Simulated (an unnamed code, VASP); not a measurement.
## Cu3Ru2 (Cu(111) on Ru(0001), film 10.5 A thick): VASP beside the unnamed code

Aim: how closely do two programs agree when they are given the same cell, functional and k mesh? The cell is taken from a series of runs on this material, whose earlier steps may have relaxed, scaled, displaced or heated it; both programs get it as it stands.

Main program and level: unnamed code; plane waves, with VASP 6.6.1 beside it; PBE.

### 1. The starting structure

The cell holds 80 atoms: 32 Ru and 48 Cu. Cell: a = 7.183 Å, b = 7.183 Å, c = 33.063 Å, α = 90.0°, β = 90.0°, γ = 81.8°. It derives from Ru. As first built, before any earlier steps moved the atoms or strained the cell (in the runner's words): Cu(111) slab, 6 repeats (10.5 A between outer planes), strained in the plane by up to 5.6 % to a cell of 51 A^2 of Ru(0001) (2 repeats);, lowest layers held; starting gap 2.15 A. Of 4 lateral registries the lowest after a short relaxation was kept. Relaxed with the MACE-MP-0b2 potential. Lattice constants are starting values near those of PBE. Vacuum lies along c.

### 2. VASP: single point, PBE

A single point takes one fixed geometry, so differences don't come from the geometry; what else differs is listed under the comparison.

Lines of VASP's logs that name or quote its potential files are left out.

File INCAR:

```
SYSTEM = Cu3Ru2
PREC = Accurate
ENCUT = 520
EDIFF = 1E-06
NELM = 120
ISMEAR = -1
SIGMA = 0.1
LREAL = Auto
ALGO = Normal
GGA = PE
NBANDS = 566
LASPH = .TRUE.
LORBIT = 11
LWAVE = .FALSE.
LCHARG = .FALSE.
ISIF = 2
GGA_COMPAT = .FALSE.
```

File POSCAR:

```
Cu3Ru2
1.0
    7.1832100000      0.0000000000      0.0000000000
    1.0261700000      7.1095400000      0.0000000000
    0.0000000000      0.0000000000     33.0633400000
Ru Cu
32 48
Direct
    0.8321700000      0.1687200000      0.2118500000
    0.9985000000      0.9930000000      0.2769900000
    0.8336100000      0.1669800000      0.3410000000
    0.9996600000      0.0000400000      0.4047200000
    0.4569000000      0.2951500000      0.2117800000
    0.6253300000      0.1252100000      0.2763500000
    0.4586900000      0.2916400000      0.3413600000
    0.6252200000      0.1248600000      0.4046400000
    0.0861000000      0.4133600000      0.2126600000
    0.2520600000      0.2494900000      0.2767600000
    0.0835600000      0.4171700000      0.3411000000
    0.2497600000      0.2499500000      0.4047100000
    0.7027500000      0.5393200000      0.2114300000
    0.8750900000      0.3789000000      0.2761200000
    0.7086200000      0.5423800000      0.3413200000
    0.8752500000      0.3748000000      0.4046700000
    0.3321900000      0.6637600000      0.2119300000
    0.5031400000      0.4989400000      0.2766800000
    0.3336700000      0.6669800000      0.3411100000
    0.4999500000      0.5002400000      0.4047500000
    0.9598200000      0.7895300000      0.2116200000
    0.1268500000      0.6262500000      0.2759200000
    0.9574300000      0.7902800000      0.3413700000
    0.1252800000      0.6250600000      0.4046900000
    0.5867200000      0.9215900000      0.2119300000
    0.7482300000      0.7498700000      0.2755600000
    0.5829900000      0.9164500000      0.3410200000
    0.7495100000      0.7503200000      0.4047600000
    0.2065100000      0.0439000000      0.2118200000
    0.3717700000      0.8774600000      0.2759900000
    0.2078600000      0.0415200000      0.3412400000
    0.3750300000      0.8752100000      0.4046600000
    0.0831700000      0.4170400000      0.5185000000
    0.0414300000      0.2087900000      0.5792500000
    0.2502300000      0.2500100000      0.6399500000
    0.0835400000      0.4170000000      0.7006900000
    0.0420800000      0.2080700000      0.7611100000
    0.2504800000      0.2494100000      0.8207600000
    0.3332600000      0.6671300000      0.5185200000
    0.2917700000      0.4586400000      0.5792600000
    0.5004400000      0.5000600000      0.6399600000
    0.3336200000      0.6668500000      0.7006900000
    0.2922800000      0.4580800000      0.7611500000
    0.5006200000      0.4994900000      0.8207900000
    0.2079600000      0.0419200000      0.5184900000
    0.1663400000      0.8336200000      0.5792500000
    0.3751700000      0.8748400000      0.6399400000
    0.2086000000      0.0419600000      0.7006500000
    0.1670300000      0.8331700000      0.7611100000
    0.3753900000      0.8743900000      0.8207700000
    0.7082000000      0.5417000000      0.5184900000
    0.6666200000      0.3336700000      0.5793000000
    0.8756200000      0.3750900000      0.6399800000
    0.7086000000      0.5417300000      0.7006800000
    0.6669600000      0.3330000000      0.7611500000
    0.8755300000      0.3747100000      0.8207500000
    0.5828500000      0.9172100000      0.5185300000
    0.5417500000      0.7087700000      0.5792800000
    0.7505100000      0.7498600000      0.6399700000
    0.5833900000      0.9169500000      0.7006400000
    0.5423100000      0.7081500000      0.7611500000
    0.7505600000      0.7496700000      0.8208000000
    0.4581600000      0.2917700000      0.5184700000
    0.4164200000      0.0837000000      0.5792900000
    0.6254600000      0.1248900000      0.6399400000
    0.4584400000      0.2919200000      0.7006300000
    0.4171200000      0.0830500000      0.7611400000
    0.6256100000      0.1244300000      0.8207900000
    0.9579700000      0.7918200000      0.5184800000
    0.9166800000      0.5835500000      0.5792800000
    0.1255500000      0.6251000000      0.6399900000
    0.9581500000      0.7922200000      0.7006700000
    0.9172700000      0.5832700000      0.7611600000
    0.1258800000      0.6245600000      0.8207800000
    0.8329800000      0.1668600000      0.5185000000
    0.7916300000      0.9584600000      0.5792800000
    0.0004500000      0.0000200000      0.6399600000
    0.8333000000      0.1670200000      0.7006600000
    0.7919700000      0.9580900000      0.7611500000
    0.0005800000      0.9996800000      0.8207700000
```

File KPOINTS:

```
Automatic mesh
0
Gamma
3 3 1
0 0 0
```

The projector-augmented-wave data sets are Ru_pv and Cu (PBE family, release 64).

Launch:

```bash
$ export OMP_NUM_THREADS=3
$ mpirun -np 1 vasp_std
```

Numbers of over 12 decimals in the logs are rounded to 6 here.

The log of the run:

```text
[banner, memory and clock lines left out]
running    1 mpi-ranks, on    1 nodes
[...]
Offloading initialized ...    1 GPUs detected
[...]
LDA part: xc-table for (Slater+PW92), standard interpolation
 POSCAR, INCAR and KPOINTS ok, starting setup
[...]
entering main loop
       N       E                     dE             d eps       ncg     rms          rms(c)
DAV:   1     0.159351661724E+05    0.15935E+05   -0.43778E+05  5796   0.236E+03
DAV:   2     0.270176177150E+04   -0.13233E+05   -0.12718E+05  5796   0.705E+02
DAV:   3    -0.538226812150E+02   -0.27556E+04   -0.25442E+04  5660   0.328E+02
DAV:   4    -0.476724605540E+03   -0.42290E+03   -0.35351E+03  8696   0.128E+02
[...]
DAV:  50    -0.449646845668E+03   -0.27830E-05   -0.79989E-07  3408   0.267E-03    0.296E-03
DAV:  51    -0.449646847839E+03   -0.21717E-05   -0.64034E-07  3376   0.813E-03    0.191E-03
DAV:  52    -0.449646848203E+03   -0.36362E-06   -0.60494E-07  3432   0.261E-03
   1 F= -.44964685E+03 E0= -.44880096E+03  d E =-.169178E+01
```

Parts of OUTCAR (step 2):

```text
  FREE ENERGIE OF THE ION-ELECTRON SYSTEM (eV)
  ---------------------------------------------------
  free  energy   TOTEN  =      -449.6468482029 eV

  energy  without entropy=     -447.9550697850  energy(sigma->0) =     -448.80095899
```

### 3. The unnamed code: single point, PBE

The unnamed code runs on its default PAW (the set named soft_2) files.

The same cell, functional, mesh and smearing now go to the unnamed code, which takes its cutoff from its data sets.

File input.yaml:

```yaml
crystal:
  lattice:
    - [7.18321, 0.0, 0.0]
    - [1.02617, 7.10954, 0.0]
    - [0.0, 0.0, 33.06334]
  atoms:
    - { symbol: Ru, position: [0.83217, 0.16872, 0.21185] }
    - { symbol: Ru, position: [0.9985, 0.993, 0.27699] }
    - { symbol: Ru, position: [0.83361, 0.16698, 0.341] }
    - { symbol: Ru, position: [0.99966, 4.0e-05, 0.40472] }
    - { symbol: Ru, position: [0.4569, 0.29515, 0.21178] }
    - { symbol: Ru, position: [0.62533, 0.12521, 0.27635] }
    - { symbol: Ru, position: [0.45869, 0.29164, 0.34136] }
    - { symbol: Ru, position: [0.62522, 0.12486, 0.40464] }
    - { symbol: Ru, position: [0.0861, 0.41336, 0.21266] }
    - { symbol: Ru, position: [0.25206, 0.24949, 0.27676] }
    - { symbol: Ru, position: [0.08356, 0.41717, 0.3411] }
    - { symbol: Ru, position: [0.24976, 0.24995, 0.40471] }
    - { symbol: Ru, position: [0.70275, 0.53932, 0.21143] }
    - { symbol: Ru, position: [0.87509, 0.3789, 0.27612] }
    - { symbol: Ru, position: [0.70862, 0.54238, 0.34132] }
    - { symbol: Ru, position: [0.87525, 0.3748, 0.40467] }
    - { symbol: Ru, position: [0.33219, 0.66376, 0.21193] }
    - { symbol: Ru, position: [0.50314, 0.49894, 0.27668] }
    - { symbol: Ru, position: [0.33367, 0.66698, 0.34111] }
    - { symbol: Ru, position: [0.49995, 0.50024, 0.40475] }
    - { symbol: Ru, position: [0.95982, 0.78953, 0.21162] }
    - { symbol: Ru, position: [0.12685, 0.62625, 0.27592] }
    - { symbol: Ru, position: [0.95743, 0.79028, 0.34137] }
    - { symbol: Ru, position: [0.12528, 0.62506, 0.40469] }
    - { symbol: Ru, position: [0.58672, 0.92159, 0.21193] }
    - { symbol: Ru, position: [0.74823, 0.74987, 0.27556] }
    - { symbol: Ru, position: [0.58299, 0.91645, 0.34102] }
    - { symbol: Ru, position: [0.74951, 0.75032, 0.40476] }
    - { symbol: Ru, position: [0.20651, 0.0439, 0.21182] }
    - { symbol: Ru, position: [0.37177, 0.87746, 0.27599] }
    - { symbol: Ru, position: [0.20786, 0.04152, 0.34124] }
    - { symbol: Ru, position: [0.37503, 0.87521, 0.40466] }
    - { symbol: Cu, position: [0.08317, 0.41704, 0.5185] }
    - { symbol: Cu, position: [0.04143, 0.20879, 0.57925] }
    - { symbol: Cu, position: [0.25023, 0.25001, 0.63995] }
    - { symbol: Cu, position: [0.08354, 0.417, 0.70069] }
    - { symbol: Cu, position: [0.04208, 0.20807, 0.76111] }
    - { symbol: Cu, position: [0.25048, 0.24941, 0.82076] }
    - { symbol: Cu, position: [0.33326, 0.66713, 0.51852] }
    - { symbol: Cu, position: [0.29177, 0.45864, 0.57926] }
    - { symbol: Cu, position: [0.50044, 0.50006, 0.63996] }
    - { symbol: Cu, position: [0.33362, 0.66685, 0.70069] }
    - { symbol: Cu, position: [0.29228, 0.45808, 0.76115] }
    - { symbol: Cu, position: [0.50062, 0.49949, 0.82079] }
    - { symbol: Cu, position: [0.20796, 0.04192, 0.51849] }
    - { symbol: Cu, position: [0.16634, 0.83362, 0.57925] }
    - { symbol: Cu, position: [0.37517, 0.87484, 0.63994] }
    - { symbol: Cu, position: [0.2086, 0.04196, 0.70065] }
    - { symbol: Cu, position: [0.16703, 0.83317, 0.76111] }
    - { symbol: Cu, position: [0.37539, 0.87439, 0.82077] }
    - { symbol: Cu, position: [0.7082, 0.5417, 0.51849] }
    - { symbol: Cu, position: [0.66662, 0.33367, 0.5793] }
    - { symbol: Cu, position: [0.87562, 0.37509, 0.63998] }
    - { symbol: Cu, position: [0.7086, 0.54173, 0.70068] }
    - { symbol: Cu, position: [0.66696, 0.333, 0.76115] }
    - { symbol: Cu, position: [0.87553, 0.37471, 0.82075] }
    - { symbol: Cu, position: [0.58285, 0.91721, 0.51853] }
    - { symbol: Cu, position: [0.54175, 0.70877, 0.57928] }
    - { symbol: Cu, position: [0.75051, 0.74986, 0.63997] }
    - { symbol: Cu, position: [0.58339, 0.91695, 0.70064] }
    - { symbol: Cu, position: [0.54231, 0.70815, 0.76115] }
    - { symbol: Cu, position: [0.75056, 0.74967, 0.8208] }
    - { symbol: Cu, position: [0.45816, 0.29177, 0.51847] }
    - { symbol: Cu, position: [0.41642, 0.0837, 0.57929] }
    - { symbol: Cu, position: [0.62546, 0.12489, 0.63994] }
    - { symbol: Cu, position: [0.45844, 0.29192, 0.70063] }
    - { symbol: Cu, position: [0.41712, 0.08305, 0.76114] }
    - { symbol: Cu, position: [0.62561, 0.12443, 0.82079] }
    - { symbol: Cu, position: [0.95797, 0.79182, 0.51848] }
    - { symbol: Cu, position: [0.91668, 0.58355, 0.57928] }
    - { symbol: Cu, position: [0.12555, 0.6251, 0.63999] }
    - { symbol: Cu, position: [0.95815, 0.79222, 0.70067] }
    - { symbol: Cu, position: [0.91727, 0.58327, 0.76116] }
    - { symbol: Cu, position: [0.12588, 0.62456, 0.82078] }
    - { symbol: Cu, position: [0.83298, 0.16686, 0.5185] }
    - { symbol: Cu, position: [0.79163, 0.95846, 0.57928] }
    - { symbol: Cu, position: [0.00045, 2.0e-05, 0.63996] }
    - { symbol: Cu, position: [0.8333, 0.16702, 0.70066] }
    - { symbol: Cu, position: [0.79197, 0.95809, 0.76115] }
    - { symbol: Cu, position: [0.00058, 0.99968, 0.82077] }
kpoints:
  mp_grid: { grid: [3, 3, 1] }
hamiltonian:
  xc: pbe
scf:
  occupations: { method: fermi_dirac, width: 0.1 }
output:
  forces: true
  eigenvalues: true
```

Launch:

```bash
$ dft run input.yaml --threads 11 --pin off --max-ram 102400MiB --backend cuda --events-out ev --progress --plain --runs-dir out
```

The log of the run:

```text
Engine: dft, x86_64-unknown-linux-gnu
Pseudopotentials: kind: paw
Pseudopotential: Ru, paw, valence charge 16, recommended cutoff 420 eV (normal), Ru.paw
Pseudopotential: Cu, paw, valence charge 19, recommended cutoff 420 eV (normal), Cu.paw
Functional definition: PBE
  parameter kappa = 0.804
  parameter beta = 0.066725
  exchange = pbe_x(kappa = kappa, mu = beta*pi^2/3)
  correlation = pbe_c(beta = beta)
device memory: the entry about to start is reckoned to put 43.5 GiB on a device that reports 78.6 GiB free
GPU FFT provider: cuFFT
GPU libraries: cuBLAS 13.8.2, cuFFT 12.4.0, cuSOLVER 12.3.4
Crystal: 80 atoms, lattice volume = 1688.522 Å³
Basis set: ecut = 420 eV, 32911 PW (Γ), exchange–correlation on 100×100×450 points (8 copies of the dense FFT grid, shifted against one another)
Bands: 855, of which v1, the nominal top of the filled ones, is band 712 counted from 1 (711 counted from 0)
Symmetry: 1 space group operations
Space group: P1 (ITA 1), of the structure as read, at distance tolerance 1.2e-4 Å
k-points: 5 of 9 (time reversal used)
Non-local potential: Ru, projectors of the file, l = 0: 3, l = 1: 2, l = 2: 2, l = 3: 1
Non-local potential: Cu, projectors of the file, l = 0: 3, l = 1: 2, l = 2: 3, l = 3: 1
PAW form: soft (Blöchl's): semilocal exchange-correlation on the pseudo side does not see the compensation charge
PAW one-centre angular grid: Ru, 590 points (default); XC on 64 Gauss nodes
PAW one-centre angular grid: Cu, 590 points (default); XC on 64 Gauss nodes
Initial density: superposition of atomic densities (neutral atoms: chi_scale 0, normalization atom), corrected by the library's trained network
Initial wavefunctions: pseudopotential atomic-orbital guess
GPU buffer pool allocated for 562500 grid points (all kernels)
GPU transforms: local potential and band sums: pruned to the plane-wave sphere, on 50×50×225
Functional: x = pbe(κ = 0.804, μ = 0.219515), c = pbe(β = 0.066725)
SCF iter   1: F=—  HF=-506101.478204 eV  |F-HF|=—  |Δ(HF+E_count)|=         —  Δρ=9.92e-3  dr2=4.27e1  ethr=1.77e-3  ⟨swp⟩=6.2  Hψ=15898  notcnv=0  defer=131
preconditioner: auto → LDOS  [metal: Δε(μ)=0.018 eV  Ē_g=6.470 eV  σ=0.100 eV  W_gap=0.04  n_scr=492 (ndim 8)  ℏωp=25.3 eV  f_vac=0.324  D(μ)=47.56/eV (n_scr^D=334)  β→1.0]
SCF iter   2: F=—  HF=-506101.186868 eV  |F-HF|=—  |Δ(HF+E_count)|=   2.91e-1  Δρ=3.70e-3  dr2=1.05e0  ethr=1.77e-3  ⟨swp⟩=1.2  Hψ=4922  notcnv=0  defer=232
SCF iter   3: F=—  HF=-506101.190755 eV  |F-HF|=—  |Δ(HF+E_count)|=   3.89e-3  Δρ=1.63e-3  dr2=3.63e-2  ethr=7.35e-5  ⟨swp⟩=1.2  Hψ=3932  notcnv=0  defer=303
SCF iter   4: F=—  HF=-506101.203366 eV  |F-HF|=—  |Δ(HF+E_count)|=   1.26e-2  Δρ=1.30e-3  dr2=2.39e-2  ethr=2.55e-6  ⟨swp⟩=2.0  Hψ=7383  notcnv=0  defer=303
SCF iter   5: F=—  HF=-506101.203581 eV  |F-HF|=—  |Δ(HF+E_count)|=   2.15e-4  Δρ=2.29e-4  dr2=5.19e-4  ethr=1.68e-6  ⟨swp⟩=2.0  Hψ=6645  notcnv=0  defer=303
SCF iter   6: F=—  HF=-506101.177696 eV  |F-HF|=—  |Δ(HF+E_count)|=   2.59e-2  Δρ=1.17e-4  dr2=3.01e-4  ethr=3.64e-8  ⟨swp⟩=3.0  Hψ=8994  notcnv=0  defer=303
SCF iter   7: F=—  HF=-506101.177697 eV  |F-HF|=—  |Δ(HF+E_count)|=   1.21e-6  Δρ=6.97e-5  dr2=6.80e-5  ethr=2.11e-8  ⟨swp⟩=2.0  Hψ=5672  notcnv=0  defer=303
SCF iter   8: F=—  HF=-506101.187212 eV  |F-HF|=—  |Δ(HF+E_count)|=   9.51e-3  Δρ=1.95e-5  dr2=6.58e-6  ethr=4.77e-9  ⟨swp⟩=2.0  Hψ=5742  notcnv=0  defer=301
SCF iter   9: F=—  HF=-506101.187213 eV  |F-HF|=—  |Δ(HF+E_count)|=   1.18e-6  Δρ=1.63e-5  dr2=3.71e-6  ethr=4.62e-10  ⟨swp⟩=2.0  Hψ=7514  notcnv=0  defer=301
SCF iter  10: F=—  HF=-506101.187214 eV  |F-HF|=—  |Δ(HF+E_count)|=   1.05e-7  Δρ=6.56e-6  dr2=7.24e-7  ethr=2.60e-10  ⟨swp⟩=2.0  Hψ=5827  notcnv=0  defer=301
SCF iter  11: F=-506101.187214 eV  HF=-506101.187214 eV  |F-HF|=1.46e-8  |Δ(HF+E_count)|=   4.18e-8  Δρ=1.36e-6  dr2=7.18e-8  ethr=7.02e-12  ⟨swp⟩=11.8  Hψ=23101  notcnv=0
SCF 1 converged in 11 iterations: F = -506101.187214 eV  dr2 = 7.18e-8
  greatest PAW one-centre occupation: 1.000 electrons in one spin orbital (limit 2), on the Cu atom at site 50 (counted from 0), in its partial waves of l = 0
SCF converged after 11 iterations
Free energy (F): -506101.187214 eV
Harris-Foulkes:  -506101.187214 eV  (|F-HF|=1.46e-8)
Internal energy: -506099.493216 eV  (E = F + TS)
E sigma→0 (E₀):  -506100.340215 eV
Entropy (-TS):   -1.693997 eV (-21.175 meV/atom)
Fermi energy:    9.774368 eV
--- Per-component energies (eV) ---
  E_band       = -31950.332792
  E_kinetic    = 30760.018229
  E_local      = -2376935.441915  (includes V_loc(G=0)·N_el)
  E_nonlocal   = 29807.139186
  E_hartree    = 1163244.364695
  E_xc         = -10315.928866
  E_vxc        = -13092.068810  (∫ρ·V_xc dr)
  E_paw        = -190667.206753  (= ΣΔE_a)
  E_vpaw       = -28978.602790  (= ΣTr[D̂ρ^β])
  E_aug_tail   = 0.007975  (compensation charges beyond the density's cutoff)
  E_ewald      = 848007.554233
[...]
k-point 4: bands = [... 708 lower, 9.7050, 9.7796, 9.7973, 9.8256, 9.8321, 9.8323, 9.8676, 9.8848, ... 139 higher]
```

Elapsed: 5.5 s, on 1 × NVIDIA H100 80GB HBM3 with 11 threads of AMD EPYC 7R13 (Zen 3), shared host; peak memory 1.5 GiB.

In the SCF lines HF is the Harris–Foulkes energy and dr2 the Hartree energy of the density residual, in eV; the loop may stop once dr2 is under the threshold and the program's other checks hold. Hψ counts applications of the Hamiltonian.

### 4. Differences

Known differences besides the potentials themselves: the data sets hold 1424 valence electrons in the unnamed code (on its default PAW (the set named soft_2) files) and 976 in VASP; the cutoff is 420 eV in the unnamed code and 520 eV in VASP (PREC = Accurate, projectors in real space). Total energies have different zeros and are not compared.

Forces on 10 of the 80 atoms, those with the largest forces and the largest differences (eV/Å; atoms numbered as in POSCAR):

```
atom         unnamed x, y, z            VASP x, y, z
 Ru1    0.089, -0.163, 0.589    0.089, -0.163, 0.585
 Ru2    0.239, 0.733, -0.816    0.239, 0.735, -0.819
 Ru5    0.045, -0.231, 0.539    0.044, -0.232, 0.535
Ru10  -0.239, -0.044, -0.577  -0.238, -0.044, -0.580
Ru13     0.323, 0.138, 0.583     0.324, 0.138, 0.578
Ru18   -0.340, 0.086, -0.585   -0.340, 0.087, -0.584
Ru30   0.369, -0.180, -0.446   0.368, -0.181, -0.447
Cu50    0.005, 0.001, -0.022    0.005, 0.001, -0.001
Cu56   0.002, -0.003, -0.021    0.003, -0.004, 0.000
Cu68    0.000, 0.001, -0.022    0.000, 0.001, -0.001
```

The forces differ by 5.2 meV/Å r.m.s., which is 3.0 % of the r.m.s. force of 0.173 eV/Å (both taken over all components). Where the cell holds vacuum, a pressure given here is an average over it and none of the material.

### 5. Results

```yaml
r_m_s_force_difference_single_point_pbe: 5.2 meV/Å
```

What this shows: The r.m.s. force difference is 5.2 meV/Å (single point, PBE), within the 12 meV/Å picked in this series as the mark of a large difference. The data sets hold unlike numbers of valence electrons (1424 in the unnamed code and 976 in VASP), so part of the differences may come from the potentials. Such differences can come from data sets, numerical settings and the points named under the comparisons, not from the functional's error against experiment.

[Lines on the potential files, build, host, timing and source positions are cut from VASP's logs without a mark.]

[Logs are printed without paths, hosts, clocks, repeated set-up lines and the standing remarks that a program may print on its own settings, such as how far it seeks lower states.]

[Hosts, paths, dates, database ids (printed as entryN), source tags and the programs' standing remarks are cut or masked in the printed files.]

[VASP runs that did not converge can be left out without a line of their own.]
